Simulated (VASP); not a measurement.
These are PBE GGA, VASP's PBE PAW potentials (set 64) (plane waves; VASP) values and carry that method's errors.

VASP input:

### INCAR
```
! general
SYSTEM   =  CdS(100) slab
PREC     =  Normal
ENCUT    =  400
LREAL    =  .False.
LASPH    =  .True.

! electronic loop
EDIFF    =  1E-5
NELM     =  100
NELMIN   =  4
ALGO     =  Normal
LMAXMIX  =  4

! smearing
ISMEAR   =  0
SIGMA    =  0.05

! functional
GGA      =  PE

! ions
IBRION   =  2
NSW      =  50
ISIF     =  2
EDIFFG   =  -0.03

! output
LWAVE    =  .True.
LCHARG   =  .False.

! other
LDIPOL   =  .True.
IDIPOL   =  3
DIPOL    =  0.5 0.5 0.5
```

**KPOINTS**
```
Automatic mesh
0
gamma
  3 5 1
```

**POSCAR**
```
CdS(100) slab
1.0
  6.8297415971   0.0000000000   0.0000000000
  0.0000000000   4.2051558542   0.0000000000
  0.0000000000   0.0000000000  26.1613868022
Cd S
6 6
direct
  0.0000000000   0.0000000000   0.6624050000
  0.5000000000   0.5000000000   0.6160030000
  0.0000000000   0.5000000000   0.5232010000
  0.5000000000   0.0000000000   0.4767990000
  0.0000000000   0.0000000000   0.3839970000
  0.5000000000   0.5000000000   0.3375950000
  0.3770000000   0.0000000000   0.6624050000
  0.8770000000   0.5000000000   0.6160030000
  0.3770000000   0.5000000000   0.5232010000
  0.8770000000   0.0000000000   0.4767990000
  0.3770000000   0.0000000000   0.3839970000
  0.8770000000   0.5000000000   0.3375950000
```

POTCAR, in this order: Cd S (PBE.64 set). Program: vasp_std.

Problem. Estimate the energy per atom (σ→0), band gap (on the k-mesh).

Solution. 
```json
{
 "energy per atom (σ→0)": "-287.3 kJ/mol of atoms",
 "band gap (on the k-mesh)": "1.45 eV"
}
```

File OSZICAR:
```
...
  18 F= -.35730642E+02 E0= -.35730642E+02  d E =-.218379E-02
       N       E                     dE             d eps       ncg     rms          rms(c)
DAV:   1    -0.357303309713E+02    0.30943E-03   -0.12409E+00   768   0.414E+00    0.219E-01
DAV:   2    -0.357313293127E+02   -0.99834E-03   -0.11603E-02   856   0.420E-01    0.899E-02
DAV:   3    -0.357313071497E+02    0.22163E-04   -0.18366E-04   880   0.600E-02    0.670E-02
DAV:   4    -0.357312906687E+02    0.16481E-04   -0.86755E-05   720   0.347E-02    0.293E-02
DAV:   5    -0.357312927806E+02   -0.21120E-05   -0.19131E-05   616   0.181E-02
  19 F= -.35731293E+02 E0= -.35731293E+02  d E =-.650312E-03
```

The cell is a thin slab with vacuum, built from CdS (wurtzite): (100) face.
